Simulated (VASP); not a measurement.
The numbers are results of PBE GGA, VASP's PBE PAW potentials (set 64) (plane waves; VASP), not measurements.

The input files of a VASP run:

File KPOINTS:
```
Automatic mesh
0
Gamma
6 6 6
0 0 0
```

### POSCAR
```
SiS2
1
   -2.9425330000     5.0263370000     2.8398300000
    2.9425330000    -5.0263370000     2.8398300000
    2.9425330000     5.0263370000    -2.8398300000
Si S
2 4
Direct
  0.7500000000   0.7500000000   0.0000000000
  0.2500000000   0.2500000000   0.0000000000
  0.8847500000   0.7985600000   0.6833100000
  0.1152500000   0.2014400000   0.3166900000
  0.6152500000   0.2985600000   0.9138100000
  0.3847500000   0.7014400000   0.0861900000
```

**INCAR**
```
! general
SYSTEM = SiS2
PREC   = Accurate
ENCUT  = 180
LREAL  = F
LASPH  = T

! electronic loop
EDIFF  = 1E-6
NELM   = 100
ALGO   = Normal

! smearing
ISMEAR = -1
SIGMA  = 0.01

! functional
GGA    = PE

! ions
ISIF   = 2

! output
LWAVE  = F
LCHARG = F
```

POTCAR, in this order: Si S (PBE.64 set). Program: vasp_std.

Output

**OSZICAR**
```
       N       E                     dE             d eps       ncg     rms          rms(c)
DAV:   1     0.961880480539E+02    0.96188E+02   -0.72998E+03  1856   0.566E+02
DAV:   2    -0.243678335836E+02   -0.12056E+03   -0.11627E+03  2600   0.160E+02
DAV:   3    -0.317334255971E+02   -0.73656E+01   -0.73264E+01  2216   0.455E+01
DAV:   4    -0.318815603736E+02   -0.14813E+00   -0.14776E+00  2472   0.700E+00
DAV:   5    -0.318845096695E+02   -0.29493E-02   -0.29482E-02  2184   0.935E-01    0.266E+01
DAV:   6    -0.311921137074E+02    0.69240E+00   -0.10754E+00  2172   0.491E+00    0.161E+01
DAV:   7    -0.310955730874E+02    0.96541E-01   -0.94177E-01  2032   0.474E+00    0.209E+00
DAV:   8    -0.310831640219E+02    0.12409E-01   -0.12328E-01  2084   0.190E+00    0.118E+00
DAV:   9    -0.310836139712E+02   -0.44995E-03   -0.37263E-03  2156   0.361E-01    0.567E-01
DAV:  10    -0.310836177666E+02   -0.37954E-05   -0.83250E-04  2164   0.160E-01    0.443E-01
DAV:  11    -0.310837959843E+02   -0.17822E-03   -0.37426E-04  2088   0.117E-01    0.476E-02
DAV:  12    -0.310838043916E+02   -0.84073E-05   -0.24499E-05  2728   0.242E-02    0.212E-02
DAV:  13    -0.310838089395E+02   -0.45478E-05   -0.83681E-06  2084   0.165E-02    0.139E-02
DAV:  14    -0.310838093735E+02   -0.43404E-06   -0.38932E-07  1340   0.412E-03
   1 F= -.31083809E+02 E0= -.31083809E+02  d E =-.995128E-13
```

File OUTCAR:
```
------------------------ aborting loop because EDIFF is reached ----------------------------------------
  FORCE on cell =-STRESS in cart. coord.  units (eV):
  Direction    XX          YY          ZZ          XY          YZ          ZX
  --------------------------------------------------------------------------------------
  Total       -7.5152738     -7.3636532     -8.2599446      0.0000000      0.0000000      0.0000000
  in kB      -71.6687961    -70.2228784    -78.7702888      0.0000000      0.0000000      0.0000000
  external PRESSURE =     -73.5539878 kB  Pullay stress =       0.0000000 kB
  volume of cell :      168.01
      direct lattice vectors                 reciprocal lattice vectors
    -2.942533000  5.026337000  2.839830000     0.000000000  0.099476020  0.176066877
     2.942533000 -5.026337000  2.839830000     0.169921629  0.000000000  0.176066877
     2.942533000  5.026337000 -2.839830000     0.169921629  0.099476020  0.000000000
 POSITION                                       TOTAL-FORCE (eV/Angst)
 -----------------------------------------------------------------------------------
      0.00000      0.00000      4.25975        -0.000000     -0.000000     -0.000000
      0.00000      0.00000      1.41992         0.000000      0.000000     -0.000000
      1.75705      3.86777      2.83983         0.461432      0.457042     -0.000000
      1.18549      1.15857      0.00000        -0.461432     -0.457042     -0.000000
      1.75705      6.18491      0.00000         0.461432     -0.457042     -0.000000
      1.18549     -1.15857      2.83983        -0.461432      0.457042      0.000000
 -----------------------------------------------------------------------------------
    total drift:                               -0.000000     -0.000000      0.000000
  FREE ENERGIE OF THE ION-ELECTRON SYSTEM (eV)
  ---------------------------------------------------
  free  energy   TOTEN  =       -31.0838093735 eV

  energy  without entropy=      -31.0838093735  energy(sigma->0) =      -31.08380937
```
(Selected blocks of OUTCAR.)

At this cut-off the stress carries a Pulay error, which pulls relaxed volumes low.

The structure comes from a computed database's SiS2 entry; how it stands against other phases isn't given here. The cell was not relaxed at this level. The run is one of a series of settings (ENCUT = 180, KPOINTS 6×6×6 Γ-centred mesh against the base run), some of them coarse on purpose.
